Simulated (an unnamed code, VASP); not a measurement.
# LuBeSi4 in VASP and in the unnamed code

INCAR

```
ALGO     = Normal         # electronic algorithm
EDIFF    = 1E-6           # SCF threshold, eV
EDIFFG   = -0.04          # ionic threshold
ENCUT    = 600            # plane-wave cutoff, eV
GGA      = PE             # functional
IBRION   = 2              # ionic algorithm
ISIF     = 3              # what is computed and relaxed
ISMEAR   = 0              # smearing method
LASPH    = T              # aspherical terms in the spheres
LCHARG   = F              # write CHGCAR
LREAL    = F              # projectors in reciprocal space
LWAVE    = F              # write WAVECAR
NELM     = 100            # most SCF steps
NSW      = 90             # ionic steps
PREC     = Accurate       # precision mode
SIGMA    = 0.1            # smearing width, eV
```

File KPOINTS:

```
k-points
0
Gamma
  4 4 4
```

Contents of POSCAR:

```
LuBeSi4
1.0
    0.0000000000      3.6627614300      3.6627614300
    3.6627614300      0.0000000000      3.6627614300
    3.6627614300      3.6627614300      0.0000000000
Lu Be Si
1 1 4
Direct
    0.2500000000      0.2500000000      0.2500000000
    0.0000000000      0.0000000000      0.0000000000
    0.8489440500      0.8489440500      0.8489440500
    0.8489440500      0.8489440500      0.4531678400
    0.8489440500      0.4531678400      0.8489440500
    0.4531678400      0.8489440500      0.8489440500
```

Input for the unnamed code:

```yaml
crystal:
  lattice:
    - [0.0, 3.66276143, 3.66276143]
    - [3.66276143, 0.0, 3.66276143]
    - [3.66276143, 3.66276143, 0.0]
  atoms:
    - { symbol: Lu, position: [0.25, 0.25, 0.25] }
    - { symbol: Be, position: [0.0, 0.0, 0.0] }
    - { symbol: Si, position: [0.84894405, 0.84894405, 0.84894405] }
    - { symbol: Si, position: [0.84894405, 0.84894405, 0.45316784] }
    - { symbol: Si, position: [0.84894405, 0.45316784, 0.84894405] }
    - { symbol: Si, position: [0.45316784, 0.84894405, 0.84894405] }
basis:
  ecutwfc: 420
kpoints:
  mp_grid: { grid: [4, 4, 4] }
hamiltonian:
  xc: pbe
scf:
  occupations: { method: gaussian, width: 0.1 }
  lower_state_search: "off"
output:
  forces: true
  stress: true
  eigenvalues: true
relax:
  adjacent_minimum: "off"
  f_tol: 0.04
  max_steps: 70
  cell: { stress_tol: 0.4 }
```

Alike in both runs: task relaxation of cell and atoms; functional PBE; k mesh 4 × 4 × 4; occupations gaussian, width 0.1 eV; no spin polarisation.

|  | VASP | unnamed code |
| --- | --- | --- |
| version | VASP 6.6.1 | unnamed code |
| potentials or method | VASP PAW PBE potentials, release 64 (Lu, Be, Si) | scalar-relativistic, plane waves, PAW |
| plane-wave cutoff (eV) | 600 | 420 |
| valence electrons in the cell | 43 | 43 |

|  | VASP | unnamed code | unnamed code less VASP |
| --- | --- | --- | --- |
| gap on the k mesh at the Fermi level, each at its own relaxed structure (eV) | none | none | - |
| relaxed volume (Å³/atom) | 22.07 | 22.06 | -0.015 |
| relaxed cell length with the largest relative difference (Å) | 5.721 | 5.720 | -0.0013 |
| energy change over the relaxation (meV/atom) | -611 | -616 | -4.9 |

A gap of «none» marks a metal or a gap that the smearing closes.

Caveats: the k mesh is coarse (spacing up to 0.37 Å⁻¹), so the values aren't converged; the volume moved by over 15 % (VASP). Spin-orbit coupling is left out, which matters for the levels of Lu.

Time and hardware:

|  | VASP | unnamed code |
| --- | --- | --- |
| wall time | not given | 11 s |
| run on | 1 core | 1 thread |
| processor | AMD EPYC 7R43 (Zen 3) | Intel Xeon 6975P-C (Granite Rapids) |
| launch command | `mpirun -np 1 vasp_std > vasp.out` | `dft run input.yaml --threads 1 --pin off --max-ram 2560MiB --backend cpu --events-out ev --progress --plain --runs-dir out` |

Each run was timed once on a host shared with other jobs, which can slow it. The unnamed code's time covers its whole relaxation, of 7 steps. The unnamed code was a development build. These times show the scale of the cost.
